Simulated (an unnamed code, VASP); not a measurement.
# One calculation of B2O, two programs

```
B O
1.0
     0.00000    2.01140    2.01140
     2.01140    0.00000    2.01140
     2.01140    2.01140    0.00000
B O
2 1
Direct
  0.25000 0.25000 0.25000
  0.75000 0.75000 0.75000
  0.00000 0.00000 0.00000
```

The cell comes from a database or a generator and needn't be the stable form of this composition.

Alike in both runs: task relaxation of cell and atoms; functional LDA; k mesh 8 × 8 × 8; occupations gaussian, width 0.1 eV; no spin polarisation.

|  | VASP | unnamed code |
| --- | --- | --- |
| version | VASP 6.6.1 | unnamed code |
| potentials or method | VASP PAW LDA potentials, release 64 (B, O) | scalar-relativistic, plane waves, PAW |
| plane-wave cutoff (eV) | 600 | 420 |
| valence electrons in the cell | 12 | 12 |

```csv
,VASP,unnamed code,unnamed code less VASP
"gap on the k mesh at the Fermi level, each at its own relaxed structure (eV)",none,none,-
relaxed volume (Å³/atom),8.96,9.09,+0.132
relaxed cell length with the largest relative difference (Å),3.363,3.379,+0.0164
energy change over the relaxation (meV/atom),-849,-855,-6.7
```

A gap of «none» marks a metal or a gap that the smearing closes.

Caveats: the volume moved by over 15 %.
